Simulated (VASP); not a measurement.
# TiP4W3 in VASP: further runs

TiP4W3 is run at these levels: PBE; tasks: single point.

Everything below comes from runs of VASP 6.6.1. Logs are shortened: lines on timing, memory, paths and dates and some standing lists are left out, and cuts for length are marked.

## Step 1: The cell of the first run

The cell holds a disordered packing, 16 atoms: a = 6.446 Å, b = 6.618 Å, c = 6.488 Å, α = 89.71°, β = 86.85°, γ = 93.52°.

## Step 2: Single point, PBE

INCAR

```
ALGO     = Normal         # electronic algorithm
EDIFF    = 1E-6           # SCF threshold, eV
ENCUT    = 400            # plane-wave cutoff, eV
GGA      = PE             # functional
GGA_COMPAT= False        
ISIF     = 2              # what is computed and relaxed
ISMEAR   = -1             # smearing method
ISYM     = -1           
LASPH    = True           # aspherical terms in the spheres
LCHARG   = False          # write CHGCAR
LREAL    = Auto         
LWAVE    = False          # write WAVECAR
NBANDS   = 88             # bands
NELM     = 120            # most SCF steps
PREC     = Accurate       # precision mode
SIGMA    = 0.0827         # smearing width, eV
```

KPOINTS

```
explicit points
1
Reciprocal
  0.25000000   0.25000000   0.25000000 1
```

POSCAR

```
TiP4W3
1.0
    6.4402430000     -0.2009890000      0.1779060000
   -0.2009890000      6.6150230000      0.0195660000
    0.1779060000      0.0195660000      6.4856700000
Ti P W
2 8 6
Direct
    0.8392809322      0.0810120528      0.6256078099
    0.9132452448      0.9091772414      0.1149895430
    0.2325105449      0.2599170702      0.1098673601
    0.1134654003      0.8624796428      0.4522959922
    0.5709079561      0.8049121638      0.4248565126
    0.6282528879      0.0262568296      0.9699676827
    0.6365368238      0.5848117021      0.1062577735
    0.8148321546      0.3112940188      0.3249108715
    0.5555248487      0.3120137636      0.7168129021
    0.2216500001      0.6484486993      0.7813631572
    0.2551945961      0.7074149853      0.1524536507
    0.4437210283      0.4459204645      0.4009975048
    0.6138624407      0.7057656784      0.7788205655
    0.9190068298      0.5462843757      0.5490418987
    0.2991677091      0.0281519133      0.8629696622
    0.9384310525      0.4476769022      0.9913275327
```

Potentials or basis: VASP PAW PBE potentials, release 64 (Ti_sv, P, W_sv).

Launch:

```bash
$ cat potpaw_PBE.64/Ti_sv/POTCAR potpaw_PBE.64/P/POTCAR potpaw_PBE.64/W_sv/POTCAR > POTCAR
$ mpirun -np 1 vasp_std > vasp.out
```

OUTCAR:

```text
EDIFF = 1E-6
   ENCUT = 400
   GGA = PE
   ISIF = 2
   ISMEAR = -1
   ISYM = -1
   LASPH = True
   LREAL = Auto
   NELM = 120
   PREC = Accurate

 ion  position               nearest neighbor table
   1  0.839  0.081  0.626-   8 2.49   9 2.50   6 2.56   4 2.57   5 2.81  13 2.94  14 3.12
   2  0.913  0.909  0.115-   6 2.28   4 2.63  11 2.67   7 2.71  15 2.96  16 3.17
   3  0.233  0.260  0.110-  15 2.27  16 2.48  12 2.65  11 2.97
   4  0.113  0.862  0.452-  11 2.37  14 2.43   1 2.57   2 2.63  10 2.70  15 3.15
   5  0.571  0.805  0.425-  13 2.42  12 2.47   7 2.57   1 2.81  11 2.82  14 3.04
   6  0.628  0.026  0.970-  15 2.27   2 2.28  13 2.46   1 2.56   9 2.58
   7  0.637  0.585  0.106-  13 2.28  16 2.29  12 2.37   5 2.57  11 2.64   8 2.65   2 2.71
   8  0.815  0.311  0.325-  14 2.23  16 2.42   1 2.49  12 2.63   7 2.65
   9  0.556  0.312  0.717-  12 2.39   1 2.50  15 2.57   6 2.58  13 2.65  14 2.89  16 3.21
  10  0.222  0.648  0.781-  11 2.46  16 2.52  13 2.53  14 2.59  15 2.59   4 2.70  12 3.13
  11  0.255  0.707  0.152-   4 2.37  10 2.46   7 2.64   2 2.67  12 2.74   5 2.82  15 2.82  16 2.84
                             3 2.97  13 3.26  14 3.40
  12  0.444  0.446  0.401-   7 2.37   9 2.39   5 2.47   8 2.63   3 2.65  11 2.74  10 3.13  13 3.21
                            14 3.29
  13  0.614  0.706  0.779-   7 2.28   5 2.42   6 2.46  10 2.53   9 2.65  14 2.67   1 2.94  15 3.06
                            16 3.15  12 3.21  11 3.26
  14  0.919  0.546  0.549-   8 2.23   4 2.43  10 2.59  13 2.67   9 2.89  16 2.95   5 3.04   1 3.12
                            12 3.29  11 3.40
  15  0.299  0.028  0.863-   3 2.27   6 2.27   9 2.57  10 2.59  11 2.82   2 2.96  13 3.06   4 3.15

  16  0.938  0.448  0.991-   7 2.29   8 2.42   3 2.48  10 2.52  11 2.84  14 2.95  13 3.15   2 3.17
                             9 3.21

IMPORTANT INFORMATION: All symmetrisations will be switched off!
NOSYMM: (Re-)initialisation of all symmetry stuff for point group C_1.

----------------------------------------------------------------------------------------

                                     Primitive cell

  volume of cell :     275.8296

  direct lattice vectors                    reciprocal lattice vectors
     6.440243000 -0.200989000  0.177906000     0.155539781  0.004738539 -0.004280849
    -0.200989000  6.615023000  0.019566000     0.004738539  0.151316763 -0.000586474
     0.177906000  0.019566000  6.485670000    -0.004280849 -0.000586474  0.154305270

  length of vectors
     6.445834083  6.618104615  6.488139080     0.155670815  0.151392076  0.154365754

  position of ions in fractional coordinates (direct lattice)
     0.839280932  0.081012053  0.625607810
     0.913245245  0.909177241  0.114989543
     0.232510545  0.259917070  0.109867360
     0.113465400  0.862479643  0.452295992
     0.570907956  0.804912164  0.424856513
     0.628252888  0.026256830  0.969967683
[... 8 lines left out ...]
     0.299167709  0.028151913  0.862969662
     0.938431053  0.447676902  0.991327533

  ion indices of the primitive-cell ions
   primitive index   ion index
                 1           1
                 2           2
                 3           3
                 4           4
                 5           5
                 6           6
[... 8 lines left out ...]
                15          15
                16          16

----------------------------------------------------------------------------------------

 KPOINTS: explicit points

Read explicit list of k-points.

 Found      1 k-points:

 Following reciprocal coordinates:
            Coordinates               Weight
  0.250000  0.250000  0.250000      1.000000
   k-points           NKPTS =      1   k-points in BZ     NKDIM =      1   number of bands    NBANDS=     88
   number of dos      NEDOS =    301   number of ions     NIONS =     16
   total plane-waves  NPLWV =  84672
   dimension x,y,z NGX =    42 NGY =   48 NGZ =   42
   dimension x,y,z NGXF=    84 NGYF=   96 NGZF=   84
   ions per type =               2   8   6
   NGX,Y,Z   is equivalent  to a cutoff of  10.83, 12.06, 10.76 a.u.
   NGXF,Y,Z  is equivalent  to a cutoff of  21.66, 24.12, 21.52 a.u.
 SYSTEM =  unknown system
   PREC   = accura    normal or accurate (medium, high low for compatibility)
   ISTART =      0    job   : 0-new  1-cont  2-samecut
   ICHARG =      2    charge: 1-file 2-atom 10-const
   ISPIN  =      1    spin polarized calculation?
   LNONCOLLINEAR =      F non collinear calculations
   LSORBIT =      F    spin-orbit coupling
   LASPH  =      T    aspherical Exc in radial PAW
   ENCUT  =  400.0 eV  29.40 Ry    5.42 a.u.  10.51 10.79 10.58*2*pi/ulx,y,z
   NELM   =    120;   NELMIN=  2; NELMDL= -5     # of ELM steps
   EDIFF  = 0.1E-05   stopping-criterion for ELM
   LREAL  =      T    real-space projection
   EDIFFG = 0.1E-04   stopping-criterion for IOM
   NSW    =      0    number of steps for IOM
   IBRION =     -1    ionic relax: 0-MD 1-quasi-New 2-CG
   NFREE  =      0    steps in history (QN), initial steepest desc. (CG)
   ISIF   =      2    stress and relaxation
   ISYM   =     -1    0-nonsym 1-usesym 2-fastsym
   POTIM  = 0.5000    time-step for ionic-motion
   TEBEG  =    0.0;   TEEND  =   0.0 temperature during run
   PSTRESS=    0.0 pullay stress
   NELECT =     148.0000    total number of electrons
   NUPDOWN=      -1.0000    fix difference up-down
   EMIN   =  10.00;   EMAX   =-10.00  energy-range for DOS
   EFERMI =   0.00;   METHOD = LEGACY
   ISMEAR =    -1;   SIGMA  =   0.08  broadening in eV -4-tet -1-fermi 0-gaus
   EFERMI_NEDOS =   21; number of points for ismear=-14 and -15
   IALGO  =     38    algorithm
   IMIX   =      4    mixing-type and parameters
     AMIX     =   0.40;   BMIX     =  1.00
     AMIX_MAG =   1.60;   BMIX_MAG =  1.00
  volume/ion in A,a.u.               =      17.24       116.34
  Fermi-wavevector in a.u.,A,eV,Ry     =   1.330297  2.513896 24.078078  1.769689
  Thomas-Fermi vector in A             =   2.459394
   LORBIT       =      0    0 simple, 1 ext, 2 COOP (PROOUT), +10 PAW based schemes
   GGA     = PE    functional components
   LHFCALC =     F    Hartree Fock is set to
   AEXX    =    0.0000 exact exchange contribution
   IVDW    =     0    specifies the selected vdW correction
   LEPSILON=     F    determine dielectric tensor
   LRPA    =     F    only Hartree local field effects (RPA)
 non-spin polarized calculation
  energy-cutoff  :      400.00
  volume of cell :      275.83
 maximum number of plane-waves:      5010
 NGX is ok and might be reduce to    42
   NGX = 21   NGY = 21   NGZ = 21

 number of electron     148.0000004 magnetization

 Free energy of the ion-electron system (eV)
  ---------------------------------------------------
  ext. energy  EPLUGINS =         0.00000000
  ---------------------------------------------------
  free energy    TOTEN  =      -135.51464110 eV

  energy without entropy =     -135.32457001  energy(sigma->0) =     -135.41960556

 E-fermi :   8.4876     XC(G=0): -11.5102

 val. band max:        8.3542484864   @ k =   0.2500   0.2500   0.2500
 cond. band min:       8.6182973427   @ k =   0.2500   0.2500   0.2500
 fundamental gap:      0.2640488563
 Fermi energy:         8.4875569957

 k-point     1 :       0.2500    0.2500    0.2500
  band No.  band energies     occupation
      1     -65.6678      2.00000
      2     -65.5540      2.00000
      3     -65.5373      2.00000
      4     -65.5049      2.00000
      5     -65.3790      2.00000
      6     -65.3460      2.00000
[... 78 lines left out ...]
     85      10.3029      0.00000
     86      10.4146      0.00000
 [bands above 86 left out]

------------------------ aborting loop because EDIFF is reached ----------------------------------------

  FORCE on cell =-STRESS in cart. coord.  units (eV):
  Direction    XX          YY          ZZ          XY          YZ          ZX
  --------------------------------------------------------------------------------------
  -------------------------------------------------------------------------------------
  Total       -8.0918501     -6.7143051     -3.3297964     -7.9167926     -3.7930436     -2.7667016
  in kB      -47.0021323    -39.0005567    -19.3413778    -45.9852977    -22.0321852    -16.0705989
  external PRESSURE =     -35.1146889 kB  Pullay stress =       0.0000000 kB

 VOLUME and BASIS-vectors are now :
 -----------------------------------------------------------------------------
  energy-cutoff  :      400.00
  volume of cell :      275.83
      direct lattice vectors                 reciprocal lattice vectors
     6.440243000 -0.200989000  0.177906000     0.155539781  0.004738539 -0.004280849
    -0.200989000  6.615023000  0.019566000     0.004738539  0.151316763 -0.000586474
     0.177906000  0.019566000  6.485670000    -0.004280849 -0.000586474  0.154305270

 POSITION                                       TOTAL-FORCE (eV/Angst)
 -----------------------------------------------------------------------------------
      5.50019      0.37945      4.20838         0.406554     -0.739742     -0.836171
      5.71924      5.83293      0.92604         0.809175      0.743376      1.047754
      1.46473      1.67478      0.75901         0.191417      1.594173      2.273796
      0.63786      5.69137      2.97050        -0.278458      1.297803      0.571900
      3.59059      5.21808      2.87280         0.483774      0.355447     -0.828144
      4.21339      0.06640      6.40317        -0.299930      0.057320      0.441760
[... 8 lines left out ...]
      2.07458      0.14298      5.65071        -1.270704     -0.753246     -2.173780
      6.13011      2.79218      6.60514         1.398599      0.246112     -1.680994
 -----------------------------------------------------------------------------------
    total drift:                                0.002612      0.002754      0.006104

  FREE ENERGIE OF THE ION-ELECTRON SYSTEM (eV)
  ---------------------------------------------------
  free  energy   TOTEN  =      -135.5146411038 eV

  energy  without entropy=     -135.3245700098  energy(sigma->0) =     -135.41960556
```

Wall time 1.8 min (1 thread of Intel Xeon 8259CL, shared host); peak memory 0.27 GiB.

What came out:

| Property | Result |
| --- | --- |
| Free energy | -135.5146 eV |
| Pressure | -3.5 GPa |
| Largest force | 3.289 eV/Å |

Forces on the atoms (eV/Å):
```
Ti   0.407 -0.740 -0.836
Ti   0.809  0.743  1.048
P    0.191  1.594  2.274
P   -0.278  1.298  0.572
P    0.484  0.355 -0.828
P   -0.300  0.057  0.442
P   -0.446 -0.269  1.846
P   -1.196 -2.566 -0.969
P    0.129  0.216  0.692
P    0.071  0.353 -0.910
W    0.076 -1.439 -0.217
W    0.217  0.020 -0.476
W   -1.816 -0.893 -1.091
W    1.525  1.777  2.309
W   -1.271 -0.753 -2.174
W    1.399  0.246 -1.681
```

Levels at points of the mesh, in eV from the Fermi level:
| k point | band 72 | band 73 | band 74 | band 75 | band 76 | band 77 |
| --- | --- | --- | --- | --- | --- | --- |
| (0.25, 0.25, 0.25) | -0.45 | -0.33 | -0.13 | 0.13 | 0.32 | 0.56 |

Caveat: the atoms stand as in a frame of molecular dynamics; spin-orbit coupling is left out, which moves the levels of the heavy elements.

[end of part 1 of 2]
